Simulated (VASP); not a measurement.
**LaBi in VASP 6.6.1, single-point calculation**

INCAR

```
IBRION = -1
NSW = 0
ISIF = 2
LASPH = .TRUE.
NELM = 6
LREAL = .FALSE.
EDIFF = 1E-7
ISMEAR = -1
PREC = Accurate
LCHARG = .FALSE.
NBANDS = 20
SIGMA = 0.02
ENCUT = 520
GGA = PS
LWAVE = .FALSE.
```

KPOINTS

```
KPOINTS created by Atomic Simulation Environment
0
Gamma
6 6 6
0 0 0
```

POSCAR

```
La Bi
 1.0000000000000000
    -0.0000000000000000    3.3299842441066998    3.3299842441066998
     3.3299842441066998   -0.0000000000000000    3.3299842441066998
     3.3299842441066998    3.3299842441066998   -0.0000000000000000
 La  Bi
   1   1
Cartesian
  0.0000000000000000  0.0000000000000000  0.0000000000000000
  3.3299842441066994  3.3299842441066994  3.3299842441066994
```

The recommended PBE PAW datasets give the neutral cell 26 valence electrons.

Command

```
mpirun -np 1 vasp_std
```

OSZICAR

```
N       E                     dE             d eps       ncg     rms          rms(c)
DAV:   1     0.270627416447E+03    0.27063E+03   -0.11304E+04   640   0.180E+03
DAV:   2     0.244504019904E+02   -0.24618E+03   -0.23572E+03   756   0.337E+02
DAV:   3    -0.945533301476E+01   -0.33906E+02   -0.32300E+02   788   0.160E+02
DAV:   4    -0.116989980927E+02   -0.22437E+01   -0.22333E+01  1172   0.396E+01
DAV:   5    -0.118288980869E+02   -0.12990E+00   -0.12983E+00  1028   0.694E+00    0.262E+00
DAV:   6    -0.117657952053E+02    0.63103E-01   -0.14322E-01  1216   0.257E+00
   1 F= -.11765795E+02 E0= -.11765777E+02  d E =-.362312E-04
```

Standard output (part)

```
POSCAR found type information on POSCAR LaBi
 POSCAR found :  2 types and       2 ions
 LDA part: xc-table for (Slater+PW92), standard interpolation
 POSCAR, INCAR and KPOINTS ok, starting setup
 WAVECAR not read
 entering main loop
|     The electronic self-consistency was not achieved in the given           |
|     number of steps (NELM). The forces and other quantities evaluated       |
|     might not be reliable so examine the results carefully. If you find     |
|     spurious results, we suggest increasing NELM, if you were close to      |
|     convergence or switching to a different ALGO or adjusting the           |
|     density mixing parameters otherwise.                                    |
```

It didn't converge.

Problem. What is wrong with this input?

Solution. Too few electronic steps. It didn't converge.

The VASP run behind this (2 atoms in its input) lasted 5.8 s of wall time on one MPI rank of Intel Xeon 6975P-C. The host was shared, so the time is rough.
